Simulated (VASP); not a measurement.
# AgF in VASP 6.6.1, single-point calculation

INCAR

```
MAGMOM = -2 2
ENCUT = 520
IBRION = -1
NSW = 0
ISPIN = 2
LASPH = .TRUE.
EDIFF = 1E-7
SIGMA = 0.02
ISMEAR = -1
LCHARG = .FALSE.
NELM = 65
ISIF = 2
LREAL = .FALSE.
PREC = Accurate
LWAVE = .FALSE.
GGA = PE
NBANDS = 16
```

KPOINTS

```
KPOINTS created by Atomic Simulation Environment
0
Gamma
6 6 6
0 0 0
```

POSCAR

```
Ag F
 1.0000000000000000
    -0.0534836296000000    2.6206978479999998    2.6206978479999998
     2.6206978479999998   -0.0534836296000000    2.6206978479999998
     2.6206978479999998    2.6206978479999998   -0.0534836296000000
 Ag  F
   1   1
Cartesian
 -0.0243272894109674 -0.0243272894109674 -0.0243272894109674
  1.3213053060109672  1.3213053060109672  1.3213053060109672
```

The recommended PBE PAW datasets give the neutral cell 18 valence electrons.

Command

```
mpirun -np 1 vasp_std
```

Question: Predict the outcome of this run.

Answer: It converged. Results: pressure 4.3 GPa; magnetic moment of the cell 0.00 μB.

OSZICAR

```
N       E                     dE             d eps       ncg     rms          rms(c)
DAV:   1     0.103761772561E+03    0.10376E+03   -0.95861E+03  2096   0.105E+03
DAV:   2    -0.221390007335E+01   -0.10598E+03   -0.97627E+02  2336   0.250E+02
DAV:   3    -0.515904998961E+01   -0.29451E+01   -0.29387E+01  2464   0.432E+01
DAV:   4    -0.517192234523E+01   -0.12872E-01   -0.12872E-01  2536   0.303E+00
DAV:   5    -0.517202186750E+01   -0.99522E-04   -0.99522E-04  2600   0.270E-01    0.173E+01
DAV:   6    -0.619263862961E+01   -0.10206E+01   -0.27548E+00  2344   0.151E+01    0.590E+00
DAV:   7    -0.626298436592E+01   -0.70346E-01   -0.22969E-01  2240   0.464E+00    0.284E+00
DAV:   8    -0.625373542852E+01    0.92489E-02   -0.26768E-02  2208   0.151E+00    0.145E+00
DAV:   9    -0.625267220742E+01    0.10632E-02   -0.54752E-03  2216   0.863E-01    0.172E-01
DAV:  10    -0.625309923315E+01   -0.42703E-03   -0.11173E-03  2392   0.286E-01    0.606E-02
DAV:  11    -0.625332251871E+01   -0.22329E-03   -0.13914E-04  2192   0.119E-01    0.390E-02
DAV:  12    -0.625337126318E+01   -0.48744E-04   -0.44352E-05  2320   0.599E-02    0.279E-02
DAV:  13    -0.625337028919E+01    0.97399E-06   -0.91209E-06  2248   0.254E-02    0.875E-03
DAV:  14    -0.625337085750E+01   -0.56831E-06   -0.76475E-07  2472   0.912E-03    0.261E-03
DAV:  15    -0.625337103674E+01   -0.17924E-06   -0.19647E-07  2160   0.365E-03    0.128E-03
DAV:  16    -0.625337103191E+01    0.48292E-08   -0.90425E-08  1912   0.239E-03
   1 F= -.62533710E+01 E0= -.62531185E+01  d E =-.505133E-03  mag=    -0.0000
```

On sound settings PBE gives a gap of 0.00 eV on its mesh and a pressure of 4.3 GPa for the intended cell.

Cost: the VASP run behind this (2 atoms in its input) took 32 s on one MPI rank of Intel Xeon Platinum 8488C. The host was shared, so the time is rough.
